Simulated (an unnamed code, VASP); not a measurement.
# C ((3,1) C nanotube): VASP beside the unnamed code

Wanted: the spread between two codes on one cell, functional and k mesh. Of the first pair: The structure shown is the start of the unnamed-code relaxation below; VASP solves that cell, so the two are compared at the walk's first step.

Program: the unnamed code. Level of theory: plane waves, with VASP 6.6.1 beside it; PBE. Results are calculated unless marked as measured.

### Step 1. Set-up

The cell holds 52 atoms: 52 C. Its edges and angles: a = 9.623 Å, b = 9.602 Å, c = 15.360 Å, α = 90.0°, β = 90.0°, γ = 90.0°. Vacuum lies along a and b. The structure's axis is c.

### Step 2. The unnamed code: relaxation, PBE

The unnamed code runs on its default PAW (the set named soft_2) files.

The two programs are compared at the cell with which this relaxation starts, whose forces are those of its first step.

Input file input.yaml:

```yaml
crystal:
  lattice:
    - [9.623, 0.0, 0.0]
    - [0.0, 9.602, 0.0]
    - [0.0, 0.0, 15.3596484335]
  atoms:
    - { symbol: C, position: [0.646652742, 0.500008248, 0.0] }
    - { symbol: C, position: [0.37011991, 0.568316536, 0.012820513] }
    - { symbol: C, position: [0.482307789, 0.645923598, 0.038461538] }
    - { symbol: C, position: [0.447977874, 0.362572967, 0.051282051] }
    - { symbol: C, position: [0.357582026, 0.464831944, 0.076923077] }
    - { symbol: C, position: [0.642390886, 0.464831944, 0.08974359] }
    - { symbol: C, position: [0.551995038, 0.362572967, 0.115384615] }
    - { symbol: C, position: [0.517665123, 0.645923598, 0.128205128] }
    - { symbol: C, position: [0.629853003, 0.568316536, 0.153846154] }
    - { symbol: C, position: [0.35332017, 0.500008248, 0.166666667] }
    - { symbol: C, position: [0.41667051, 0.620976219, 0.192307692] }
    - { symbol: C, position: [0.517665123, 0.354092897, 0.205128205] }
    - { symbol: C, position: [0.390205165, 0.402537803, 0.230769231] }
    - { symbol: C, position: [0.642390886, 0.535184551, 0.243589744] }
    - { symbol: C, position: [0.609767747, 0.402537803, 0.269230769] }
    - { symbol: C, position: [0.447977874, 0.637443528, 0.282051282] }
    - { symbol: C, position: [0.583302403, 0.620976219, 0.307692308] }
    - { symbol: C, position: [0.37011991, 0.431699959, 0.320512821] }
    - { symbol: C, position: [0.37011991, 0.568316536, 0.346153846] }
    - { symbol: C, position: [0.583302403, 0.379040276, 0.358974359] }
    - { symbol: C, position: [0.447977874, 0.362572967, 0.384615385] }
    - { symbol: C, position: [0.609767747, 0.597478692, 0.397435897] }
    - { symbol: C, position: [0.642390886, 0.464831944, 0.423076923] }
    - { symbol: C, position: [0.390205165, 0.597478692, 0.435897436] }
    - { symbol: C, position: [0.517665123, 0.645923598, 0.461538462] }
    - { symbol: C, position: [0.41667051, 0.379040276, 0.474358974] }
    - { symbol: C, position: [0.35332017, 0.500008248, 0.5] }
    - { symbol: C, position: [0.629853003, 0.431699959, 0.512820513] }
    - { symbol: C, position: [0.517665123, 0.354092897, 0.538461538] }
    - { symbol: C, position: [0.551995038, 0.637443528, 0.551282051] }
    - { symbol: C, position: [0.642390886, 0.535184551, 0.576923077] }
    - { symbol: C, position: [0.357582026, 0.535184551, 0.58974359] }
    - { symbol: C, position: [0.447977874, 0.637443528, 0.615384615] }
    - { symbol: C, position: [0.482307789, 0.354092897, 0.628205128] }
    - { symbol: C, position: [0.37011991, 0.431699959, 0.653846154] }
    - { symbol: C, position: [0.646652742, 0.500008248, 0.666666667] }
    - { symbol: C, position: [0.583302403, 0.379040276, 0.692307692] }
    - { symbol: C, position: [0.482307789, 0.645923598, 0.705128205] }
    - { symbol: C, position: [0.609767747, 0.597478692, 0.730769231] }
    - { symbol: C, position: [0.357582026, 0.464831944, 0.743589744] }
    - { symbol: C, position: [0.390205165, 0.597478692, 0.769230769] }
    - { symbol: C, position: [0.551995038, 0.362572967, 0.782051282] }
    - { symbol: C, position: [0.41667051, 0.379040276, 0.807692308] }
    - { symbol: C, position: [0.629853003, 0.568316536, 0.820512821] }
    - { symbol: C, position: [0.629853003, 0.431699959, 0.846153846] }
    - { symbol: C, position: [0.41667051, 0.620976219, 0.858974359] }
    - { symbol: C, position: [0.551995038, 0.637443528, 0.884615385] }
    - { symbol: C, position: [0.390205165, 0.402537803, 0.897435897] }
    - { symbol: C, position: [0.357582026, 0.535184551, 0.923076923] }
    - { symbol: C, position: [0.609767747, 0.402537803, 0.935897436] }
    - { symbol: C, position: [0.482307789, 0.354092897, 0.961538462] }
    - { symbol: C, position: [0.583302403, 0.620976219, 0.974358974] }
kpoints:
  mp_grid: { grid: [1, 1, 6] }
scf:
  occupations: { method: fermi_dirac, width: 0.05 }
hamiltonian:
  xc: pbe
relax:
  cell: { fix: [a, b, alpha, beta, gamma] }
  max_steps: 60
```

Command:

```console
dft run input.yaml --threads 8 --pin off --max-ram 16384MiB --backend cpu --events-out ev --progress --plain --runs-dir out
```

Numbers of over 12 decimals in the logs are rounded to 6 here.

What it wrote:

```text
Engine: dft, aarch64-unknown-linux-gnu
Pseudopotentials: kind: paw
Pseudopotential: C, paw, valence charge 4, recommended cutoff 420 eV (normal), C.paw
Functional definition: PBE
  parameter kappa = 0.804
  parameter beta = 0.066725
  exchange = pbe_x(kappa = kappa, mu = beta*pi^2/3)
  correlation = pbe_c(beta = beta)
Crystal: 52 atoms, lattice volume = 1419.232 Å³
Basis set: ecut = 420 eV, 27755 PW (Γ), exchange–correlation on 144×144×216 points (8 copies of the dense FFT grid, shifted against one another)
Bands: 156, of which v1, the nominal top of the filled ones, is band 104 counted from 1 (103 counted from 0)
Symmetry: 4 space group operations
Space group: P2221 (ITA 17), of the structure as read, at distance tolerance 1.1e-4 Å
k-points: 4 of 6
Non-local potential: C, projectors of the file, l = 0: 2, l = 1: 2, l = 2: 1
PAW form: soft (Blöchl's): semilocal exchange-correlation on the pseudo side does not see the compensation charge
PAW one-centre angular grid: C, 110 points (default); XC on 64 Gauss nodes
Initial density: superposition of atomic densities (neutral atoms: chi_scale 0, normalization atom), corrected by the library's trained network
Initial wavefunctions: pseudopotential atomic-orbital guess
Functional: x = pbe(κ = 0.804, μ = 0.219515), c = pbe(β = 0.066725)
SCF iter   1: F=—  HF=-12990.189166 eV  |F-HF|=—  |Δ(HF+E_count)|=         —  Δρ=7.88e-3  dr2=5.48e-1  ethr=1.77e-3  ⟨swp⟩=7.0  Hψ=3194  notcnv=0  defer=147
preconditioner: auto → LDOS  [metal: Δε(μ)=0.003 eV  Ē_g=14.306 eV  σ=0.050 eV  W_gap=0.01  n_scr=180 (ndim 8)  ℏωp=14.2 eV  f_vac=0.646  D(μ)=33.19/eV (n_scr^D=198)  β→1.0]
SCF iter   2: F=—  HF=-12990.255063 eV  |F-HF|=—  |Δ(HF+E_count)|=   6.59e-2  Δρ=2.52e-3  dr2=1.31e-1  ethr=2.63e-4  ⟨swp⟩=3.2  Hψ=1276  notcnv=0  defer=155
SCF iter   3: F=—  HF=-12990.232875 eV  |F-HF|=—  |Δ(HF+E_count)|=   2.22e-2  Δρ=7.12e-4  dr2=9.28e-3  ethr=6.32e-5  ⟨swp⟩=2.0  Hψ=839  notcnv=0  defer=155
SCF iter   4: F=—  HF=-12990.233279 eV  |F-HF|=—  |Δ(HF+E_count)|=   4.05e-4  Δρ=2.29e-4  dr2=1.95e-3  ethr=4.46e-6  ⟨swp⟩=2.0  Hψ=883  notcnv=0  defer=155
SCF iter   5: F=—  HF=-12990.233213 eV  |F-HF|=—  |Δ(HF+E_count)|=   6.61e-5  Δρ=9.24e-5  dr2=3.03e-4  ethr=9.40e-7  ⟨swp⟩=2.0  Hψ=728  notcnv=0  defer=155
SCF iter   6: F=—  HF=-12990.233173 eV  |F-HF|=—  |Δ(HF+E_count)|=   4.02e-5  Δρ=2.65e-5  dr2=3.33e-5  ethr=1.46e-7  ⟨swp⟩=2.0  Hψ=771  notcnv=0  defer=155
SCF iter   7: F=—  HF=-12990.234018 eV  |F-HF|=—  |Δ(HF+E_count)|=   8.45e-4  Δρ=1.01e-5  dr2=2.51e-6  ethr=1.60e-8  ⟨swp⟩=2.0  Hψ=932  notcnv=0  defer=155
SCF iter   8: F=—  HF=-12990.234018 eV  |F-HF|=—  |Δ(HF+E_count)|=   4.65e-7  Δρ=3.95e-6  dr2=2.70e-7  ethr=1.21e-9  ⟨swp⟩=2.8  Hψ=886  notcnv=0  defer=155
SCF iter   9: F=-12990.234019 eV  HF=-12990.234019 eV  |F-HF|=1.66e-8  |Δ(HF+E_count)|=   5.76e-8  Δρ=1.30e-6  dr2=2.28e-8  ethr=4.81e-11  ⟨swp⟩=5.0  Hψ=2147  notcnv=0
SCF 1 converged in 9 iterations: F = -12990.234019 eV  dr2 = 2.28e-8
  greatest PAW one-centre occupation: 0.685 electrons in one spin orbital (limit 2), on the C atom at site 49 (counted from 0), in its partial waves of l = 0
relax step   1: F+E_penalty+E_count = -12990.23401854 eV  Δ(F+E_penalty+E_count) = +0.000e0 eV  max|allowed force component| = 3.150e0 eV/Å  Δτ_max = 0.0000 Å  P = +10.504 GPa  Ω = 1419.232 Å³  fix = [a, b, alpha, beta, gamma]  reactions: a +12.768, b +12.768 GPa  (9 SCF iters, dr2 threshold 1.00e-7 eV, accepted)
Crystal: 52 atoms, lattice volume = 1421.012 Å³
Basis set: ecut = 420 eV, 27779 PW (Γ), exchange–correlation on 144×144×216 points (8 copies of the dense FFT grid, shifted against one another)
Initial density: handed on by an earlier stage of this run
Initial wavefunctions: those handed on with the density
iter 1 solved again at ethr=1.46e-3 eV; its pass at ethr=3.10e-3 eV (dr2=3.04e0 eV) is discarded
SCF iter   1: F=—  HF=-12998.008232 eV  |F-HF|=—  |Δ(HF+E_count)|=         —  Δρ=1.45e-2  dr2=2.87e0  ethr=1.46e-3  ⟨swp⟩=2.5  Hψ=2819  notcnv=0
preconditioner: auto → LDOS  [metal: Δε(μ)=0.026 eV  Ē_g=13.145 eV  σ=0.050 eV  W_gap=0.13  n_scr=180 (ndim 8)  ℏωp=14.2 eV  f_vac=0.634  D(μ)=45.63/eV (n_scr^D=342)  β→1.0]
SCF iter   2: F=—  HF=-12997.466613 eV  |F-HF|=—  |Δ(HF+E_count)|=   5.42e-1  Δρ=7.38e-3  dr2=9.11e-1  ethr=1.38e-3  ⟨swp⟩=3.8  Hψ=1570  notcnv=0  defer=1
SCF iter   3: F=—  HF=-12997.211685 eV  |F-HF|=—  |Δ(HF+E_count)|=   2.55e-1  Δρ=1.27e-3  dr2=4.40e-2  ethr=4.38e-4  ⟨swp⟩=2.5  Hψ=1069  notcnv=0  defer=88
SCF iter   4: F=—  HF=-12997.207769 eV  |F-HF|=—  |Δ(HF+E_count)|=   3.92e-3  Δρ=4.19e-4  dr2=8.47e-3  ethr=2.11e-5  ⟨swp⟩=2.0  Hψ=921  notcnv=0  defer=119
SCF iter   5: F=—  HF=-12997.205809 eV  |F-HF|=—  |Δ(HF+E_count)|=   1.96e-3  Δρ=1.37e-4  dr2=5.55e-4  ethr=4.07e-6  ⟨swp⟩=2.0  Hψ=754  notcnv=0  defer=119
[...]
SCF converged after 4 iterations
Free energy (F): -12999.022595 eV
Harris-Foulkes:  -12999.022595 eV  (|F-HF|=1.26e-10)
Internal energy: -12998.891270 eV  (E = F + TS)
E sigma→0 (E₀):  -12998.956933 eV
Entropy (-TS):   -0.131325 eV (-2.525 meV/atom)
Fermi energy:    -1.278880 eV
--- Per-component energies (eV) ---
  E_band       = -2051.958139
  E_kinetic    = 4686.410859
  E_local      = -40767.031120  (includes V_loc(G=0)·N_el)
  E_nonlocal   = 1410.300973
  E_hartree    = 18012.735419
  E_xc         = -2474.614637
  E_vxc        = -3062.803858  (∫ρ·V_xc dr)
  E_paw        = -5158.302645  (= ΣΔE_a)
  E_vpaw       = -344.305888  (= ΣTr[D̂ρ^β])
  E_aug_tail   = 0.000374  (compensation charges beyond the density's cutoff)
  E_ewald      = 11291.609507
  E_smearing   = -0.131325  (= −TS)
  E_closure    = 0.000000  (closes the sum)
  Σ components = -12999.022595   (vs F -12999.022595, Δ=0.00e0)
--- Forces (eV/Å), atoms counted from 1 ---
  atom   1  C     -0.00145298     0.00328807    -0.00300537
  atom   2  C     -0.00171109    -0.00094269    -0.00237365
  atom   3  C      0.00074093     0.00349702     0.00075841
  atom   4  C     -0.00120252    -0.00111037    -0.00285508
  atom   5  C      0.00043838    -0.00021408    -0.00327177
  atom   6  C     -0.00043838    -0.00021408     0.00327177
  atom   7  C      0.00120252    -0.00111037     0.00285508
  atom   8  C     -0.00074093     0.00349702    -0.00075841
  atom   9  C      0.00171109    -0.00094269     0.00237365
  atom  10  C      0.00145298     0.00328807     0.00300537
  atom  11  C     -0.00025744    -0.00347321    -0.00025814
  atom  12  C      0.00219221    -0.00128055    -0.00082352
  atom  13  C     -0.00367956     0.00014444     0.00619036
  atom  14  C      0.00097932    -0.00039190    -0.00270248
  atom  15  C      0.00010625     0.00090361    -0.00104686
  atom  16  C      0.00250948    -0.00175676     0.00220490
  atom  17  C     -0.00304165     0.00070823    -0.00014617
  atom  18  C     -0.00052973    -0.00288431    -0.00367702
  atom  19  C     -0.00052973     0.00288431     0.00367702
  atom  20  C     -0.00304165    -0.00070823     0.00014617
  atom  21  C      0.00250948     0.00175676    -0.00220490
  atom  22  C      0.00010625    -0.00090361     0.00104686
  atom  23  C      0.00097932     0.00039190     0.00270248
  atom  24  C     -0.00367956    -0.00014444    -0.00619036
[...]
atom  45  C      0.00052973    -0.00288431     0.00367702
  atom  46  C      0.00304165     0.00070823     0.00014617
  atom  47  C     -0.00250948    -0.00175676    -0.00220490
  atom  48  C     -0.00010625     0.00090361     0.00104686
  atom  49  C     -0.00097932    -0.00039190     0.00270248
  atom  50  C      0.00367956     0.00014444    -0.00619036
  atom  51  C     -0.00219221    -0.00128055     0.00082352
  atom  52  C      0.00025744    -0.00347321     0.00025814
  max |Σ_I F_I| component: 2.17e-18 eV/Å
--- Stress (GPa, compression-positive) ---
       -0.012021      -0.000000      -0.000000
       -0.000000      -0.012409      -0.000000
       -0.000000      -0.000000      -0.006727
  P = ⅓ Tr σ = -0.0104 GPa (-0.104 kbar)
--- Relaxed structure (15 steps of the walk, 12 accepted, 2 SCFs on fresh bases) ---
  F+E_penalty+E_count = -12999.02259482 eV   max|allowed force component| = 6.190e-3 eV/Å   (the final SCF, on the basis selected at the relaxed cell)
  cell:  # Å, volume = 1420.1589 Å³
    - [9.623, 0.0, 0.0]
    - [0.0, 9.602, 0.0]
    - [0.0, 0.0, 15.369677]
  atoms:
    - { symbol: C, position: [0.660470, 0.499715, 0.00143468] }
    - { symbol: C, position: [0.358510, 0.573663, 0.012873] }
    - { symbol: C, position: [0.480675, 0.659300, 0.039462] }
    - { symbol: C, position: [0.443511, 0.349950, 0.051007] }
    - { symbol: C, position: [0.344893, 0.461715, 0.077485] }
    - { symbol: C, position: [0.655080, 0.461715, 0.089182] }
    - { symbol: C, position: [0.556462, 0.349950, 0.115659] }
    - { symbol: C, position: [0.519298, 0.659300, 0.127205] }
    - { symbol: C, position: [0.641462, 0.573663, 0.153794] }
    - { symbol: C, position: [0.339502, 0.499715, 0.165232] }
    - { symbol: C, position: [0.411609, 0.630110, 0.192007] }
    - { symbol: C, position: [0.520174, 0.339418, 0.203395] }
    - { symbol: C, position: [0.384419, 0.397995, 0.230264] }
    - { symbol: C, position: [0.656680, 0.539402, 0.241835] }
    - { symbol: C, position: [0.614023, 0.399650, 0.268621] }
    - { symbol: C, position: [0.443503, 0.649673, 0.280784] }
    - { symbol: C, position: [0.585768, 0.626779, 0.307568] }
    - { symbol: C, position: [0.360901, 0.428049, 0.319903] }
    - { symbol: C, position: [0.360901, 0.571951, 0.346763] }
    - { symbol: C, position: [0.585768, 0.373221, 0.359099] }
    - { symbol: C, position: [0.443503, 0.350327, 0.385883] }
    - { symbol: C, position: [0.614023, 0.600350, 0.398046] }
    - { symbol: C, position: [0.656680, 0.460598, 0.424832] }
    - { symbol: C, position: [0.384419, 0.602005, 0.436403] }
[...]
- { symbol: C, position: [0.639071, 0.428049, 0.846763] }
    - { symbol: C, position: [0.414205, 0.626779, 0.859099] }
    - { symbol: C, position: [0.556470, 0.649673, 0.885883] }
    - { symbol: C, position: [0.385950, 0.399650, 0.898046] }
    - { symbol: C, position: [0.343293, 0.539402, 0.924832] }
    - { symbol: C, position: [0.615554, 0.397995, 0.936403] }
    - { symbol: C, position: [0.479799, 0.339418, 0.963272] }
    - { symbol: C, position: [0.588364, 0.630110, 0.974660] }
```

Wall time 7.8 min (8 threads of Arm Neoverse V1, shared host); peak memory 3.4 GiB.

In the SCF lines HF is the Harris–Foulkes energy and dr2 the Hartree energy of the density residual, in eV; the loop may stop once dr2 is under the threshold and the program's other checks hold. Hψ counts applications of the Hamiltonian.

(Continued in part 2 of 2.)

[Lines on the potential files, build, host, timing and source positions are cut from VASP's logs without a mark.]

[Logs are printed without paths, hosts, clocks, repeated set-up lines and the standing remarks that a program may print on its own settings, such as how far it seeks lower states.]

[Hosts, paths, dates, database ids (printed as entryN), source tags and the programs' standing remarks are cut or masked in the printed files.]

[VASP runs that did not converge can be left out without a line of their own.]
